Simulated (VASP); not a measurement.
Calculation: PBE GGA, VASP's PBE PAW potentials (set 64) (plane waves; VASP).

VASP input:

INCAR:
```
SYSTEM  =  C35NSi36
PREC  =  Normal; ENCUT  =  400; LREAL  =  Auto
LASPH  =  .TRUE.; ISYM  =  0; NELECT  =  291.0
EDIFF  =  1E-5; NELM  =  100; NELMIN  =  4
ALGO  =  Fast
ISMEAR  =  0; SIGMA  =  0.05
GGA  =  PE
ISPIN  =  2; MAGMOM  =  72*0.0139; NUPDOWN  =  1
IBRION  =  2; NSW  =  60; ISIF  =  2
EDIFFG  =  -0.03
LWAVE  =  .FALSE.; LCHARG  =  .FALSE.; LORBIT  =  10
```

KPOINTS:
```
Automatic mesh
0
gamma
 1 1 1
```

### POSCAR
```
C35NSi36
1.0
  4.6409808259  -8.0384148409   0.0000000000
  4.6409808259   8.0384148409   0.0000000000
  0.0000000000   0.0000000000  10.1276834094
Si C N
36 35 1
Cart
  0.0000000000   0.0000000000   0.0000000000
  0.0000000000   0.0000000000   5.0638417047
  1.5469920616  -0.8931563114   7.5975855401
  1.5469920616   0.8931563114   2.5337438354
  1.5469920616   2.6794689342   0.0000000000
  1.5469920616   2.6794689342   5.0638417047
  3.0939841233   1.7863126228   7.5975855401
  3.0939887643   3.5726332840   2.5337438354
  3.0939887643   5.3589459067   0.0000000000
  3.0939887643   5.3589459067   5.0638417047
  4.6409808259   4.4657895954   7.5975855401
  4.6409808259   6.2521022181   2.5337438354
  1.5469920616  -2.6794689342   0.0000000000
  1.5469920616  -2.6794689342   5.0638417047
  3.0939887643  -3.5726332840   7.5975855401
  3.0939841233  -1.7863126228   2.5337438354
  3.0939841233   0.0000000000   0.0000000000
  3.0452538246   0.0030545976   5.0642569397
  4.6551404584  -0.9097797533   7.6382988274
  4.6409808259   0.8931643498   2.5337438354
  4.6409808259   2.6794769726   0.0000000000
  4.6409808259   2.6794769726   5.0638417047
  6.1879775285   1.7863126228   7.5975855401
  6.1879728875   3.5726332840   2.5337438354
  3.0939887643  -5.3589459067   0.0000000000
  3.0939887643  -5.3589459067   5.0638417047
  4.6409808259  -6.2521022181   7.5975855401
  4.6409808259  -4.4657895954   2.5337438354
  4.6409808259  -2.6794769726   0.0000000000
  4.6022193540  -2.6582555574   5.1074109987
  6.1879728875  -3.5726332840   7.5975855401
  6.1879775285  -1.7863126228   2.5337438354
  6.1879775285  -0.0000000000   0.0000000000
  6.1458188587   0.0347581058   5.0354841912
  7.7349695902  -0.8931563114   7.5975855401
  7.7349695902   0.8931563114   2.5337438354
  0.0000000000   0.0000000000   8.2252993578
  0.0000000000   0.0000000000   3.1614576531
  1.5152570348  -0.8705683657   5.7549244375
  1.5469920616   0.8931563114   0.6409810830
  1.5469920616   2.6794689342   8.2252993578
  1.5469920616   2.6794689342   3.1614576531
  3.1333396407   1.7627279136   5.7481388896
  3.0939887643   3.5726332840   0.6409810830
  3.0939887643   5.3589459067   8.2252993578
  3.0939887643   5.3589459067   3.1614576531
  4.6409808259   4.4657895954   5.7048227877
  4.6409808259   6.2521022181   0.6409810830
  1.5469920616  -2.6794689342   8.2252993578
  1.5469920616  -2.6794689342   3.1614576531
  3.1006160849  -3.5561545335   5.6910592659
  3.0939841233  -1.7863126228   0.6409810830
  3.0558955936  -0.0496050580   8.2659923897
  3.0437965566  -0.0277164544   3.1614272700
  4.6409808259   0.8931643498   0.6409810830
  4.6409808259   2.6794769726   8.2252993578
  4.6409808259   2.6794769726   3.1614576531
  6.2352319953   1.7781938238   5.7444321575
  6.1879728875   3.5726332840   0.6409810830
  3.0939887643  -5.3589459067   8.2252993578
  3.0939887643  -5.3589459067   3.1614576531
  4.6409808259  -6.2521022181   5.7048227877
  4.6409808259  -4.4657895954   0.6409810830
  4.6880635764  -2.6818322281   8.2410377778
  4.6788558704  -2.7077641544   3.1795051849
  6.1850954794  -3.5664437045   5.6626612416
  6.1879775285  -1.7863126228   0.6409810830
  6.1587068625  -0.0091396777   8.2513376318
  6.1456842703  -0.0291231770   3.1487980488
  7.6937808853  -0.9408482266   5.6605546835
  7.7349695902   0.8931563114   0.6409810830
  4.6621854673  -0.9342004576   5.7411406604
```

POTCAR, in this order: Si C N (PBE.64 set). Program: vasp_gam.

Output of the run:

File OSZICAR:
```
...
RMM:   4    -0.510870552578E+03    0.18339E-04   -0.60580E-03   755   0.155E-01    0.811E-02
RMM:   5    -0.510870618730E+03   -0.66152E-04   -0.11467E-03   777   0.690E-02    0.394E-02
RMM:   6    -0.510870648270E+03   -0.29540E-04   -0.20711E-04   764   0.308E-02    0.216E-02
RMM:   7    -0.510870652513E+03   -0.42435E-05   -0.51932E-05   623   0.153E-02
   4 F= -.51087065E+03 E0= -.51085569E+03  d E =-.576463E-01  mag=     1.0000
       N       E                     dE             d eps       ncg     rms          rms(c)
DAV:   1    -0.510870796886E+03   -0.14862E-03   -0.22120E-02   880   0.373E-01    0.421E-02
RMM:   2    -0.510870822839E+03   -0.25953E-04   -0.49487E-04   732   0.497E-02    0.197E-02
RMM:   3    -0.510870824661E+03   -0.18214E-05   -0.94601E-05   745   0.201E-02    0.115E-02
RMM:   4    -0.510870824742E+03   -0.81127E-07   -0.23050E-05   449   0.957E-03
   5 F= -.51087082E+03 E0= -.51085587E+03  d E =-.578185E-01  mag=     1.0000
       N       E                     dE             d eps       ncg     rms          rms(c)
DAV:   1    -0.510892273632E+03   -0.21449E-01   -0.29148E+00   776   0.422E+00    0.528E-01
RMM:   2    -0.510899695203E+03   -0.74216E-02   -0.72625E-02   732   0.593E-01    0.305E-01
RMM:   3    -0.510899660790E+03    0.34413E-04   -0.20853E-02   740   0.273E-01    0.177E-01
RMM:   4    -0.510899791361E+03   -0.13057E-03   -0.64294E-03   747   0.143E-01    0.752E-02
RMM:   5    -0.510899922216E+03   -0.13086E-03   -0.89215E-04   755   0.653E-02    0.441E-02
RMM:   6    -0.510899951661E+03   -0.29444E-04   -0.23729E-04   754   0.303E-02    0.228E-02
RMM:   7    -0.510899970018E+03   -0.18357E-04   -0.70826E-05   662   0.160E-02    0.109E-02
RMM:   8    -0.510899974595E+03   -0.45772E-05   -0.31063E-05   499   0.956E-03
   6 F= -.51089997E+03 E0= -.51088974E+03  d E =-.291499E-01  mag=     1.0000
       N       E                     dE             d eps       ncg     rms          rms(c)
DAV:   1    -0.510902951169E+03   -0.29812E-02   -0.10124E+00   792   0.250E+00    0.288E-01
RMM:   2    -0.510904754092E+03   -0.18029E-02   -0.23368E-02   732   0.340E-01    0.139E-01
RMM:   3    -0.510904768837E+03   -0.14746E-04   -0.47759E-03   742   0.141E-01    0.743E-02
RMM:   4    -0.510904805914E+03   -0.37076E-04   -0.10904E-03   761   0.640E-02    0.342E-02
RMM:   5    -0.510904824291E+03   -0.18378E-04   -0.16980E-04   763   0.279E-02    0.190E-02
RMM:   6    -0.510904829533E+03   -0.52417E-05   -0.39280E-05   543   0.132E-02
   7 F= -.51090483E+03 E0= -.51089882E+03  d E =-.340048E-01  mag=     1.0000
       N       E                     dE             d eps       ncg     rms          rms(c)
DAV:   1    -0.510917025664E+03   -0.12201E-01   -0.78265E-01   776   0.221E+00    0.260E-01
RMM:   2    -0.510919066064E+03   -0.20404E-02   -0.22827E-02   732   0.349E-01    0.128E-01
RMM:   3    -0.510919127633E+03   -0.61569E-04   -0.39397E-03   747   0.138E-01    0.702E-02
RMM:   4    -0.510919142733E+03   -0.15101E-04   -0.87243E-04   754   0.601E-02    0.323E-02
RMM:   5    -0.510919160319E+03   -0.17586E-04   -0.15146E-04   774   0.261E-02    0.183E-02
RMM:   6    -0.510919162757E+03   -0.24374E-05   -0.31074E-05   498   0.122E-02
   8 F= -.51091916E+03 E0= -.51091760E+03  d E =-.143332E-01  mag=     1.0000
       N       E                     dE             d eps       ncg     rms          rms(c)
DAV:   1    -0.510920767000E+03   -0.16067E-02   -0.14816E-01   840   0.962E-01    0.107E-01
RMM:   2    -0.510921086306E+03   -0.31931E-03   -0.41868E-03   732   0.150E-01    0.534E-02
RMM:   3    -0.510921103792E+03   -0.17486E-04   -0.70561E-04   754   0.584E-02    0.307E-02
RMM:   4    -0.510921102439E+03    0.13529E-05   -0.14639E-04   746   0.252E-02    0.117E-02
RMM:   5    -0.510921105233E+03   -0.27935E-05   -0.25306E-05   468   0.110E-02
   9 F= -.51092111E+03 E0= -.51092030E+03  d E =-.162757E-01  mag=     1.0000
       N       E                     dE             d eps       ncg     rms          rms(c)
DAV:   1    -0.510931917605E+03   -0.10815E-01   -0.37573E-01   776   0.153E+00    0.174E-01
RMM:   2    -0.510932158718E+03   -0.24111E-03   -0.83836E-03   732   0.207E-01    0.787E-02
RMM:   3    -0.510932102617E+03    0.56101E-04   -0.15899E-03   737   0.835E-02    0.370E-02
RMM:   4    -0.510932107202E+03   -0.45845E-05   -0.29348E-04   750   0.351E-02    0.160E-02
RMM:   5    -0.510932109614E+03   -0.24122E-05   -0.47471E-05   575   0.152E-02
  10 F= -.51093211E+03 E0= -.51093143E+03  d E =-.110044E-01  mag=     1.0000
       N       E                     dE             d eps       ncg     rms          rms(c)
DAV:   1    -0.510936059359E+03   -0.39522E-02   -0.45787E-01   792   0.169E+00    0.193E-01
RMM:   2    -0.510936369141E+03   -0.30978E-03   -0.10305E-02   732   0.230E-01    0.873E-02
RMM:   3    -0.510936308787E+03    0.60354E-04   -0.19619E-03   737   0.928E-02    0.412E-02
RMM:   4    -0.510936314928E+03   -0.61403E-05   -0.36347E-04   750   0.391E-02    0.175E-02
RMM:   5    -0.510936318216E+03   -0.32887E-05   -0.60275E-05   643   0.170E-02
  11 F= -.51093632E+03 E0= -.51093572E+03  d E =-.152130E-01  mag=     1.0000
       N       E                     dE             d eps       ncg     rms          rms(c)
DAV:   1    -0.510939084552E+03   -0.27696E-02   -0.13335E-01   824   0.915E-01    0.101E-01
RMM:   2    -0.510939229128E+03   -0.14458E-03   -0.31591E-03   732   0.123E-01    0.433E-02
RMM:   3    -0.510939229495E+03   -0.36765E-06   -0.57133E-04   741   0.486E-02    0.244E-02
RMM:   4    -0.510939228938E+03    0.55754E-06   -0.10601E-04   745   0.207E-02    0.102E-02
RMM:   5    -0.510939230309E+03   -0.13714E-05   -0.18486E-05   456   0.938E-03
  12 F= -.51093923E+03 E0= -.51093872E+03  d E =-.291209E-02  mag=     1.0000
       N       E                     dE             d eps       ncg     rms          rms(c)
DAV:   1    -0.510940072562E+03   -0.84362E-03   -0.13651E-01   784   0.926E-01    0.103E-01
RMM:   2    -0.510940223165E+03   -0.15060E-03   -0.32460E-03   732   0.125E-01    0.441E-02
RMM:   3    -0.510940224845E+03   -0.16794E-05   -0.58456E-04   741   0.492E-02    0.248E-02
RMM:   4    -0.510940224374E+03    0.47088E-06   -0.10956E-04   748   0.210E-02    0.103E-02
RMM:   5    -0.510940225789E+03   -0.14151E-05   -0.18942E-05   458   0.949E-03
  13 F= -.51094023E+03 E0= -.51093979E+03  d E =-.390757E-02  mag=     1.0000
       N       E                     dE             d eps       ncg     rms          rms(c)
DAV:   1    -0.510940929774E+03   -0.70540E-03   -0.46806E-02   808   0.542E-01    0.603E-02
RMM:   2    -0.510940971318E+03   -0.41544E-04   -0.10179E-03   732   0.732E-02    0.276E-02
RMM:   3    -0.510940966104E+03    0.52144E-05   -0.19941E-04   743   0.294E-02    0.137E-02
RMM:   4    -0.510940966711E+03   -0.60752E-06   -0.39163E-05   520   0.126E-02
  14 F= -.51094097E+03 E0= -.51094056E+03  d E =-.740922E-03  mag=     1.0000
       N       E                     dE             d eps       ncg     rms          rms(c)
DAV:   1    -0.510941092183E+03   -0.12608E-03   -0.20967E-02   816   0.363E-01    0.410E-02
RMM:   2    -0.510941112528E+03   -0.20346E-04   -0.45965E-04   732   0.493E-02    0.193E-02
RMM:   3    -0.510941110717E+03    0.18109E-05   -0.90292E-05   743   0.198E-02    0.985E-03
RMM:   4    -0.510941110907E+03   -0.18971E-06   -0.16651E-05   444   0.853E-03
  15 F= -.51094111E+03 E0= -.51094073E+03  d E =-.885118E-03  mag=     1.0000
       N       E                     dE             d eps       ncg     rms          rms(c)
DAV:   1    -0.510941397965E+03   -0.28725E-03   -0.17215E-02   776   0.329E-01    0.361E-02
RMM:   2    -0.510941416128E+03   -0.18163E-04   -0.33661E-04   732   0.426E-02    0.177E-02
RMM:   3    -0.510941414844E+03    0.12838E-05   -0.76609E-05   728   0.177E-02    0.895E-03
RMM:   4    -0.510941415773E+03   -0.92918E-06   -0.15074E-05   449   0.782E-03
  16 F= -.51094142E+03 E0= -.51094102E+03  d E =-.304866E-03  mag=     1.0000
```

File OUTCAR:
```
------------------------ aborting loop because EDIFF is reached ----------------------------------------
  FORCE on cell =-STRESS in cart. coord.  units (eV):
  Direction    XX          YY          ZZ          XY          YZ          ZX
  --------------------------------------------------------------------------------------
  Total       33.9964764     34.3200164     -3.6736604     -0.0458864     -0.0239358     -0.0131117
  in kB       72.0815616     72.7675523     -7.7891361     -0.0972913     -0.0507502     -0.0278002
  external PRESSURE =      45.6866593 kB  Pullay stress =       0.0000000 kB
  volume of cell :      755.65
      direct lattice vectors                 reciprocal lattice vectors
     4.640980826 -8.038414841  0.000000000     0.107735847 -0.062201318  0.000000000
     4.640980826  8.038414841  0.000000000     0.107735847  0.062201318  0.000000000
     0.000000000  0.000000000 10.127683409     0.000000000  0.000000000  0.098739263
  FREE ENERGIE OF THE ION-ELECTRON SYSTEM (eV)
  ---------------------------------------------------
  free  energy   TOTEN  =      -510.9414157729 eV

  energy  without entropy=     -510.9406328020  energy(sigma->0) =     -510.94102429

 total charge

# of ion       s       p       d       tot
------------------------------------------
    1        0.699   0.972   0.000   1.671
    2        0.704   0.965   0.000   1.669
    3        0.696   0.974   0.000   1.670
    4        0.695   0.964   0.000   1.659
    5        0.699   0.972   0.000   1.671
    6        0.704   0.965   0.000   1.670
    7        0.696   0.974   0.000   1.670
    8        0.697   0.970   0.000   1.667
    9        0.702   0.973   0.000   1.675
   10        0.706   0.972   0.000   1.678
   11        0.702   0.964   0.000   1.667
   12        0.697   0.970   0.000   1.667
   13        0.702   0.973   0.000   1.675
   14        0.706   0.972   0.000   1.679
   15        0.696   0.974   0.000   1.670
   16        0.696   0.973   0.000   1.669
   17        0.704   0.968   0.000   1.672
   18        0.700   0.948   0.000   1.648
   19        0.692   0.948   0.000   1.640
   20        0.696   0.973   0.000   1.669
   21        0.702   0.973   0.000   1.675
   22        0.706   0.972   0.000   1.678
   23        0.696   0.974   0.000   1.670
   24        0.697   0.970   0.000   1.667
   25        0.699   0.972   0.000   1.671
   26        0.704   0.965   0.000   1.669
   27        0.700   0.966   0.000   1.666
   28        0.695   0.964   0.000   1.659
   29        0.704   0.967   0.000   1.672
   30        0.700   0.948   0.000   1.648
   31        0.696   0.974   0.000   1.670
   32        0.696   0.973   0.000   1.669
   33        0.704   0.967   0.000   1.672
   34        0.700   0.948   0.000   1.648
   35        0.696   0.974   0.000   1.670
   36        0.695   0.964   0.000   1.658
   37        0.825   1.734   0.000   2.558
   38        0.826   1.726   0.000   2.551
   39        0.827   1.725   0.000   2.551
   40        0.834   1.716   0.000   2.550
   41        0.825   1.734   0.000   2.558
   42        0.826   1.725   0.000   2.551
   43        0.827   1.725   0.000   2.552
   44        0.831   1.719   0.000   2.550
   45        0.826   1.723   0.000   2.549
   46        0.829   1.722   0.000   2.551
   47        0.834   1.714   0.000   2.549
   48        0.831   1.719   0.000   2.550
   49        0.826   1.723   0.000   2.549
   50        0.829   1.722   0.000   2.551
   51        0.827   1.725   0.000   2.552
   52        0.828   1.729   0.000   2.557
   53        0.827   1.724   0.000   2.552
   54        0.825   1.738   0.000   2.563
   55        0.828   1.729   0.000   2.557
   56        0.826   1.723   0.000   2.549
   57        0.829   1.723   0.000   2.551
   58        0.827   1.725   0.000   2.551
   59        0.831   1.719   0.000   2.550
   60        0.825   1.734   0.000   2.558
   61        0.826   1.725   0.000   2.551
   62        0.833   1.717   0.000   2.550
   63        0.834   1.716   0.000   2.549
   64        0.827   1.724   0.000   2.551
   65        0.825   1.738   0.000   2.563
   66        0.827   1.725   0.000   2.552
   67        0.828   1.729   0.000   2.557
   68        0.827   1.725   0.000   2.552
   69        0.825   1.737   0.000   2.562
   70        0.827   1.724   0.000   2.551
   71        0.834   1.716   0.000   2.550
   72        1.287   2.474   0.000   3.761
--------------------------------------------------
tot         55.446  97.682   0.000 153.129

 magnetization (x)

# of ion       s       p       d       tot
------------------------------------------
    1        0.008   0.008   0.000   0.016
    2        0.003   0.000   0.000   0.004
    3        0.000   0.004   0.000   0.005
    4        0.000   0.000   0.000   0.000
    5        0.008   0.008   0.000   0.016
    6        0.004   0.001   0.000   0.004
    7        0.000   0.004   0.000   0.004
    8        0.002   0.008   0.000   0.009
    9        0.003   0.002   0.000   0.005
...
```
(Selected blocks of OUTCAR.)

CONTCAR:
```
C35NSi36
   1.00000000000000
     4.6409808258999998   -8.0384148408999998    0.0000000000000000
     4.6409808258999998    8.0384148408999998    0.0000000000000000
     0.0000000000000000    0.0000000000000000   10.1276834093999994
  Si              C               N
    36    35     1
Direct
     0.9979411329009272    0.0015555091407384    0.0006646764392854
     0.9994955857976762    0.9997753771730092    0.5005651707972806
     0.2209374989984756    0.1100684082882966    0.7501572232879850
     0.1099817810778690    0.2212022967219130    0.2529702832667121
     0.9982365579854434    0.3293273637697028    0.0007691410209828
     0.9995891245336536    0.3324071562798859    0.5006275563675439
     0.2212109696212219    0.4436529752623367    0.7502031980166139
     0.1127849049856731    0.5585561573204619    0.2506107364974519
     0.0009797709334656    0.6669158702093824    0.0010211085509371
     0.9987830254377916    0.6657773814696678    0.5002141825103159
     0.2222273300945157    0.7774827844538554    0.7501876150578392
     0.1126356471112188    0.8867340450657155    0.2505921761013956
     0.3328284905689874    0.9987589898726874    0.0010662610567112
     0.3336901270180499    0.0005608424531790    0.5002618070864747
     0.5560951436322431    0.1102080940349726    0.7502178658723411
     0.4468012847695788    0.2265833481573242    0.2506874484701342
     0.3361740323791585    0.3343583884720088    0.0005318500063772
     0.3286540217139868    0.3306336697259759    0.4995620853395573
     0.5554999427898788    0.4440333575617256    0.7562312145806486
     0.4466351558122568    0.5525825414601800    0.2507813257922815
     0.3329271964771890    0.6669108248893604    0.0010713953422150
     0.3338019215703142    0.6656324110519347    0.5002177919436971
     0.5561191897535965    0.7786624448626227    0.7502006918952639
     0.4410021000456328    0.8867878139047080    0.2506816767822164
     0.6704783777170416    0.0017066879809544    0.0007807458211092
     0.6670807302672405    0.0000105135110094    0.5006143932259528
     0.8888683710190093    0.1108604780051233    0.7541062049647620
     0.7783052960124771    0.2214393099036155    0.2531227383905144
     0.6653528020145312    0.3345406807610844    0.0005256210703232
     0.6690071975475115    0.3305885816045281    0.4995340907533818
     0.8895888550472306    0.4435741808763942    0.7502179042428182
     0.7728471255894701    0.5527047761231293    0.2506917450100469
     0.6650206949380337    0.6633488193450985    0.0004698895060285
     0.6683231161235161    0.6702563109836074    0.4996185519025431
     0.8893651696232208    0.7784931550706535    0.7501372706472699
     0.7780645427075643    0.8894464981220622    0.2529043911961231
     0.0005307221911654    0.9989312968406017    0.8127915502590791
     0.0004417335182908    0.9988078773110134    0.3135186453215526
     0.2233524461237592    0.1117031680054946    0.5619626570076942
     0.1116853132605577    0.2221569737823426    0.0624595292773929
     0.0008289035729577    0.3344534969779335    0.8129181044216481
     0.0007291888688352    0.3343219998371427    0.3136056460075200
     0.2235208348099978    0.4442675336809643    0.5620098246357976
     0.1108640021279434    0.5547491053666550    0.0616108305768270
     0.9992348620095263    0.6659872945425314    0.8124790654816273
     0.9986125354083055    0.6655657907644892    0.3126321529464510
     0.2221119891566769    0.7773284046472690    0.5614559144892690
     0.1107284392647940    0.8889348617189466    0.0615864458724549
     0.3336879399434253    0.0004615817794221    0.8125017808450719
     0.3338605880981750    0.0008415569682982    0.3126868562359568
     0.5551001602232408    0.1118095777871331    0.5620062095733921
     0.4442518819380026    0.2213673650639049    0.0620841177145487
     0.3327510577213902    0.3326016889464505    0.8122141667868060
     0.3336955915535491    0.3329543346781536    0.3131738974198789
     0.4439861221675068    0.5553876410069214    0.0621402306500422
     0.3337865587865307    0.6660312604310465    0.8125120394155947
     0.3338690820731700    0.6655739234166476    0.3126872521828043
     0.5552127467186638    0.7760406690973818    0.5619742159579411
     0.4450513221679684    0.8889489879727742    0.0616764249605713
     0.6653370388414268    0.9991124597220384    0.8129002066804478
     0.6652484426742172    0.9989946412384080    0.3136037820073778
     0.8887386895782724    0.1107414895299643    0.5639779019405549
     0.7776337901399009    0.2223604641556514    0.0625413392815255
     0.6670284207529046    0.3328118659032204    0.8121823388904100
     0.6663460423961867    0.3331973632854355    0.3131503778917549
     0.8877750965456359    0.4443630239284162    0.5619852255628894
     0.7783680306692197    0.5556185090905531    0.0620724393231164
     0.6667900255788026    0.6667643750009501    0.8121700477987042
     0.6661951060084723    0.6655932474830909    0.3132193842622486
     0.8873619917440012    0.7757622213624483    0.5618855777345203
     0.7772999113862471    0.8878971937821520    0.0624069152552099
     0.5554351773646330    0.4439387110052587    0.5628018765181930
```

At this cut-off the stress carries a Pulay error, which pulls relaxed volumes low. The cell is charged, with a uniform compensating background. The supercell is sampled at Γ alone, which is coarse: total energies, pressure and levels can be off, energies of defects by several tenths of an eV.

The cell is a supercell with a defect, built from SiC (4h): N_C, charge -2. Nitrogen on a carbon site is a shallow donor, so the added electrons fill conduction-band states spread over the cell, as the tiny site moments show. This isn't a localised, bound charge state of the defect.
